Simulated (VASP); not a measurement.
A VASP calculation is set up with these files.

File POSCAR:
```
Mg2Sn
1
    0.0000000000     3.4476000000     3.4476000000
    3.4476000000     0.0000000000     3.4476000000
    3.4476000000     3.4476000000     0.0000000000
Mg Sn
2 1
Direct
  0.2500000000   0.2500000000   0.2500000000
  0.7500000000   0.7500000000   0.7500000000
  0.0000000000   0.0000000000   0.0000000000
```

**INCAR**
```
SYSTEM = Mg2Sn
PREC = Accurate
ENCUT = 400
EDIFF = 1E-6
NELM = 60
ALGO = Normal
LREAL = .FALSE.
LASPH = .TRUE.
ISMEAR = 0
SIGMA = 0.05
GGA = PE
LMAXMIX = 4
LWAVE = .FALSE.
LCHARG = .FALSE.
ISIF = 2
IMIX = 1
AMIX = 1.5
BMIX = 0.0001
```

**KPOINTS**
```
Automatic mesh
0
Gamma
4 4 4
0 0 0
```

POTCAR, in this order: Mg Sn_d (PBE.64 set). Program: vasp_std.

Output

standard output:
```
...
DAV:  21    -0.854718624877E+04   -0.38890E+03   -0.71360E+04   376   0.568E+02    0.321E+03
DAV:  22    -0.826240431626E+04    0.28478E+03   -0.63117E+04   288   0.121E+03    0.332E+03
DAV:  23    -0.854265085565E+04   -0.28025E+03   -0.72982E+04   384   0.594E+02    0.311E+03
DAV:  24    -0.815248136887E+04    0.39017E+03   -0.62186E+04   288   0.122E+03    0.301E+03
DAV:  25    -0.857452049614E+04   -0.42204E+03   -0.73549E+04   400   0.605E+02    0.396E+03
DAV:  26    -0.836749186522E+04    0.20703E+03   -0.64947E+04   288   0.131E+03    0.443E+03
DAV:  27    -0.865111876002E+04   -0.28363E+03   -0.72603E+04   384   0.618E+02    0.410E+03
DAV:  28    -0.842496751596E+04    0.22615E+03   -0.64824E+04   288   0.129E+03    0.393E+03
DAV:  29    -0.875080034559E+04   -0.32583E+03   -0.73961E+04   384   0.593E+02    0.424E+03
DAV:  30    -0.852732590802E+04    0.22347E+03   -0.65982E+04   288   0.129E+03    0.439E+03
DAV:  31    -0.877769950454E+04   -0.25037E+03   -0.73620E+04   376   0.596E+02    0.410E+03
DAV:  32    -0.848187957576E+04    0.29582E+03   -0.65281E+04   288   0.128E+03    0.396E+03
DAV:  33    -0.875463575366E+04   -0.27276E+03   -0.72790E+04   384   0.588E+02    0.411E+03
DAV:  34    -0.853383857355E+04    0.22080E+03   -0.65589E+04   288   0.128E+03    0.418E+03
DAV:  35    -0.881608772190E+04   -0.28225E+03   -0.74256E+04   400   0.589E+02    0.440E+03
DAV:  36    -0.856376501876E+04    0.25232E+03   -0.65952E+04   288   0.130E+03    0.451E+03
DAV:  37    -0.874918009044E+04   -0.18542E+03   -0.74204E+04   384   0.616E+02    0.393E+03
DAV:  38    -0.842029677971E+04    0.32888E+03   -0.64697E+04   288   0.127E+03    0.364E+03
DAV:  39    -0.867773791474E+04   -0.25744E+03   -0.72698E+04   376   0.611E+02    0.404E+03
DAV:  40    -0.837932126785E+04    0.29842E+03   -0.64432E+04   288   0.130E+03    0.425E+03
DAV:  41    -0.865976040591E+04   -0.28044E+03   -0.72610E+04   384   0.601E+02    0.395E+03
DAV:  42    -0.839122457499E+04    0.26854E+03   -0.64181E+04   288   0.127E+03    0.380E+03
DAV:  43    -0.870667187791E+04   -0.31545E+03   -0.72779E+04   368   0.599E+02    0.404E+03
DAV:  44    -0.849542734240E+04    0.21124E+03   -0.65626E+04   288   0.128E+03    0.415E+03
DAV:  45    -0.873508149206E+04   -0.23965E+03   -0.72843E+04   392   0.603E+02    0.393E+03
DAV:  46    -0.848987961832E+04    0.24520E+03   -0.65311E+04   288   0.127E+03    0.382E+03
DAV:  47    -0.876296710261E+04   -0.27309E+03   -0.74275E+04   408   0.603E+02    0.418E+03
DAV:  48    -0.849224303934E+04    0.27072E+03   -0.65684E+04   288   0.131E+03    0.436E+03
DAV:  49    -0.871543169550E+04   -0.22319E+03   -0.74555E+04   408   0.618E+02    0.420E+03
DAV:  50    -0.838519987047E+04    0.33023E+03   -0.64407E+04   288   0.130E+03    0.412E+03
DAV:  51    -0.872081904972E+04   -0.33562E+03   -0.73496E+04   392   0.605E+02    0.449E+03
DAV:  52    -0.853792417787E+04    0.18289E+03   -0.66473E+04   288   0.134E+03    0.467E+03
DAV:  53    -0.881528090182E+04   -0.27736E+03   -0.74501E+04   392   0.623E+02    0.481E+03
DAV:  54    -0.859850894754E+04    0.21677E+03   -0.66562E+04   288   0.132E+03    0.488E+03
DAV:  55    -0.880350003471E+04   -0.20499E+03   -0.74327E+04   392   0.612E+02    0.461E+03
DAV:  56    -0.852059722887E+04    0.28290E+03   -0.65612E+04   288   0.132E+03    0.448E+03
DAV:  57    -0.878219625270E+04   -0.26160E+03   -0.73724E+04   392   0.621E+02    0.421E+03
DAV:  58    -0.853301577044E+04    0.24918E+03   -0.65572E+04   288   0.126E+03    0.408E+03
DAV:  59    -0.879134693674E+04   -0.25833E+03   -0.73411E+04   392   0.597E+02    0.406E+03
DAV:  60    -0.852846619863E+04    0.26288E+03   -0.65587E+04   288   0.128E+03

 -----------------------------------------------------------------------------
|                                                                             |
|           W    W    AA    RRRRR   N    N  II  N    N   GGGG   !!!           |
|           W    W   A  A   R    R  NN   N  II  NN   N  G    G  !!!           |
|           W    W  A    A  R    R  N N  N  II  N N  N  G       !!!           |
|           W WW W  AAAAAA  RRRRR   N  N N  II  N  N N  G  GGG   !            |
|           WW  WW  A    A  R   R   N   NN  II  N   NN  G    G                |
|           W    W  A    A  R    R  N    N  II  N    N   GGGG   !!!           |
|                                                                             |
|     The electronic self-consistency was not achieved in the given           |
|     number of steps (NELM). The forces and other quantities evaluated       |
|     might not be reliable so examine the results carefully. If you find     |
|     spurious results, we suggest increasing NELM, if you were close to      |
|     convergence or switching to a different ALGO or adjusting the           |
|     density mixing parameters otherwise.                                    |
|                                                                             |
 -----------------------------------------------------------------------------

   1 F= -.85284662E+04 E0= -.85284662E+04  d E =-.106838E-33
```

### OUTCAR
```
------------------------ aborting loop EDIFF was not reached (unconverged)  ----------------------------
  FORCE on cell =-STRESS in cart. coord.  units (eV):
  Direction    XX          YY          ZZ          XY          YZ          ZX
  --------------------------------------------------------------------------------------
  Total     -289.4030738   -289.4030738   -289.4030738      0.0000000      0.0000000      0.0000000
  in kB    -5657.6113494  -5657.6113494  -5657.6113494      0.0000000      0.0000000      0.0000000
  external PRESSURE =   -5657.6113494 kB  Pullay stress =       0.0000000 kB
  volume of cell :       81.96
      direct lattice vectors                 reciprocal lattice vectors
     0.000000000  3.447600000  3.447600000    -0.145028426  0.145028426  0.145028426
     3.447600000  0.000000000  3.447600000     0.145028426 -0.145028426  0.145028426
     3.447600000  3.447600000  0.000000000     0.145028426  0.145028426 -0.145028426
  FREE ENERGIE OF THE ION-ELECTRON SYSTEM (eV)
  ---------------------------------------------------
  free  energy   TOTEN  =     -8528.4661986268 eV

  energy  without entropy=    -8528.4661986268  energy(sigma->0) =    -8528.46619863
```
(Selected blocks of OUTCAR.)

**Question.** Read input and log: which fault does this run have?
(A) SIGMA is far too large
(B) simple mixing (IMIX = 1) with AMIX above 1 overshoots
(C) fractional coordinates stand under the word Cartesian
(D) LEPSILON was set for a metal

**Answer.** B, simple mixing (IMIX = 1) with AMIX above 1 overshoots. Convergence was not reached. Against the sound run, the energy per atom (σ→0) drops by 2840.408 eV/atom; the pressure falls by 564.35 GPa; the band gap increases by 1.90 eV.

To mend it, remove IMIX, remove AMIX, remove BMIX.

The mended run (PBE GGA, plane waves, VASP's PBE PAW potentials (set 64)) converges, and its OSZICAR ends with
```
   1 F= -.72407485E+01 E0= -.72407472E+01  d E =-.248236E-05
```

The compound is Mg2Sn in the antifluorite structure. The cell was not relaxed at this level.
